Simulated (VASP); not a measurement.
Here is the system:

```xyz
65
Lattice="7.1466 0.0000 0.0000 0.0000 7.1466 0.0000 0.0000 0.0000 7.1466" Properties=species:S:1:pos:R:3 pbc="T T T"
C      3.5733     0.0000     0.0000
C      4.4278     0.9044     0.8729
C      5.3599     1.7866     0.0000
C      6.2532     2.6800     0.8933
C      5.3599     0.0000     1.7866
C      6.2532     0.8933     2.6800
C      0.0000     0.0000     0.0000
C      0.8662     0.8963     0.9125
C      1.7656     1.7456     0.0486
C      2.7073     2.6848     0.8591
C      3.5984     3.5758     0.0306
C      4.4883     4.4181     0.8946
C      5.3599     5.3599     0.0000
C      6.2532     6.2532     0.8933
C      1.7502     7.1295     1.7536
C      2.7141     0.9039     2.6755
C      3.5936     1.8359     1.8003
C      4.4183     2.6439     2.6945
C      5.3103     3.5304     1.7935
C      6.2532     4.4666     2.6800
C      3.5970     0.0498     3.5256
C      4.5162     0.8533     4.4963
C      5.3173     1.7648     3.5318
C      6.2532     2.6800     4.4666
C      5.3599     0.0000     5.3599
C      6.2532     0.8933     6.2532
C      0.0000     3.5733     0.0000
C      0.8851     4.4181     0.8807
C      1.7866     5.3599     0.0000
C      2.6800     6.2532     0.8933
C      0.0075     1.7594     1.7878
C      0.9001     2.6810     2.6806
C      1.7826     3.5777     1.7943
C      2.6334     4.4364     2.6562
C      3.5882     5.4078     1.8083
C      4.4666     6.2532     2.6800
C      0.0000     0.0000     3.5733
C      0.8561     0.9320     4.4273
C      1.7388     1.7477     3.5478
C      2.7155     2.6309     4.4290
C      3.5523     3.5773     3.5346
C      4.4952     4.4367     4.4608
C      5.3599     5.3599     3.5733
C      6.2532     6.2532     4.4666
C      1.7866     0.0000     5.3599
C      2.6800     0.8933     6.2532
C      3.6136     1.7886     5.4037
C      4.4666     2.6800     6.2532
C      5.3599     3.5733     5.3599
C      6.2532     4.4666     6.2532
C      0.0000     5.3599     1.7866
C      0.8933     6.2532     2.6800
C      7.1418     3.5369     3.5281
C      0.8450     4.5086     4.4411
C      1.7584     5.3474     3.5667
C      2.6800     6.2532     4.4666
C      0.0000     1.7866     5.3599
C      0.8933     2.6800     6.2532
C      1.7414     3.5526     5.3146
C      2.6800     4.4666     6.2532
C      3.5733     5.3599     5.3599
C      4.4666     6.2532     6.2532
C      0.0000     5.3599     5.3599
C      0.8933     6.2532     6.2532
H      2.6581     2.6619     2.7066
```
Cell charge +1.

Level of theory: PBE GGA, VASP's PBE PAW potentials (set 64) (plane waves; VASP 6.6.1). Settings: PREC = Normal, LREAL = Auto, ISYM = 0, NELECT = 256.0, EDIFF = 1E-5, 400 eV cut-off, 1×1×1 Γ-centred mesh, Gaussian smearing of 0.050 eV, potentials C H.

At this cut-off the stress carries a Pulay error, which pulls relaxed volumes low. The cell is charged, with a uniform compensating background. The supercell is sampled at Γ alone, which is coarse: total energies, pressure and levels can be off, energies of defects by several tenths of an eV.

**Question.** The ions are relaxed. Which structure does the run end with?

**Answer.** 
```xyz
65
Lattice="7.1466 0.0000 0.0000 0.0000 7.1466 0.0000 0.0000 0.0000 7.1466" Properties=species:S:1:pos:R:3 pbc="T T T"
C      3.5735     7.1460     7.1309
C      4.4652     0.8920     0.8773
C      5.3598     1.7864     7.1301
C      6.2446     2.6775     0.8680
C      5.3544     7.1413     1.7674
C      6.2431     0.8855     2.6570
C      7.1426     7.1400     7.1222
C      0.8864     0.8834     0.8625
C      1.7855     1.7830     7.1288
C      2.6787     2.6764     0.8765
C      3.5764     3.5746     7.1385
C      4.4680     4.4654     0.8802
C      5.3614     5.3588     7.1311
C      6.2513     6.2488     0.8750
C      1.7774     7.1194     1.7457
C      2.6700     0.8484     2.6300
C      3.5665     1.7842     1.7701
C      4.4736     2.6805     2.6718
C      5.3598     3.5718     1.7698
C      6.2541     4.4639     2.6630
C      3.5686     7.1398     3.5558
C      4.4662     0.8942     4.4446
C      5.3615     1.7838     3.5569
C      6.2541     2.6781     4.4514
C      5.3599     0.0005     5.3425
C      6.2519     0.8920     6.2342
C      0.0017     3.5717     7.1314
C      0.8942     4.4639     0.8780
C      1.7881     5.3591     7.1316
C      2.6794     6.2437     0.8692
C      7.1195     1.7731     1.7428
C      0.8454     2.6641     2.6239
C      1.7855     3.5641     1.7683
C      2.6836     4.4719     2.6718
C      3.5740     5.3572     1.7694
C      4.4665     6.2510     2.6625
C      7.1362     7.1341     3.5503
C      0.8781     0.8764     4.4583
C      1.6639     1.6560     3.4395
C      2.7939     2.7911     4.5864
C      3.6319     3.6270     3.5728
C      4.4987     4.4963     4.4645
C      5.3722     5.3695     3.5571
C      6.2559     6.2534     4.4489
C      1.7905     7.1433     5.3431
C      2.6790     0.8924     6.2390
C      3.5932     1.7813     5.3628
C      4.4798     2.6846     6.2506
C      5.3722     3.5773     5.3504
C      6.2603     4.4667     6.2402
C      7.1443     5.3528     1.7685
C      0.8888     6.2418     2.6581
C      7.1427     3.5643     3.5554
C      0.8987     4.4629     4.4451
C      1.7871     5.3596     3.5576
C      2.6810     6.2521     4.4518
C      7.1460     1.7892     5.3430
C      0.8954     2.6776     6.2399
C      1.7870     3.5931     5.3676
C      2.6869     4.4798     6.2532
C      3.5796     5.3703     5.3509
C      4.4693     6.2577     6.2404
C      0.0031     5.3567     5.3418
C      0.8936     6.2492     6.2340
H      2.4195     2.5294     3.5338
```
Cell charge +1.

**Question.** How much energy does the relaxation gain?

**Answer.** The energy (σ→0) changes by -48.6 meV/atom, in 44 ionic steps, ending at -585.8608 eV with a largest force of 0.026 eV/Å. The cell is held fixed. The first 25 steps:

```tsv
step	E(σ→0) (eV)	max force (eV/Å)	pressure (GPa)	volume (Å³)
1	-582.6991	3.611	-4.52	365.00
2	-578.9303	6.310	-1.74	365.00
3	-584.5846	1.040	-5.55	365.00
4	-584.7083	0.817	-5.56	365.00
5	-584.7934	0.381	-5.64	365.00
6	-584.8095	0.450	-5.61	365.00
7	-584.8235	0.415	-5.63	365.00
8	-584.8382	0.547	-5.64	365.00
9	-584.8388	0.579	-5.63	365.00
10	-584.8519	0.710	-5.63	365.00
11	-584.8883	1.060	-5.60	365.00
12	-584.9278	1.375	-5.48	365.00
13	-584.9308	1.372	-5.47	365.00
14	-584.9392	1.351	-5.45	365.00
15	-584.9525	1.262	-5.39	365.00
16	-584.9559	1.260	-5.25	365.00
17	-584.9590	1.096	-5.32	365.00
18	-584.9758	1.073	-5.32	365.00
19	-585.0217	1.026	-5.30	365.00
20	-585.0926	1.169	-5.25	365.00
21	-585.1450	1.732	-5.08	365.00
22	-585.2059	1.438	-5.06	365.00
23	-585.3394	1.433	-4.96	365.00
24	-585.3659	2.848	-4.56	365.00
25	-585.3966	1.679	-4.76	365.00
```

The cell is a supercell with a defect, built from C (diamond): H_i, charge +1. The run is not spin-polarised, so no state with unpaired spins was tried.
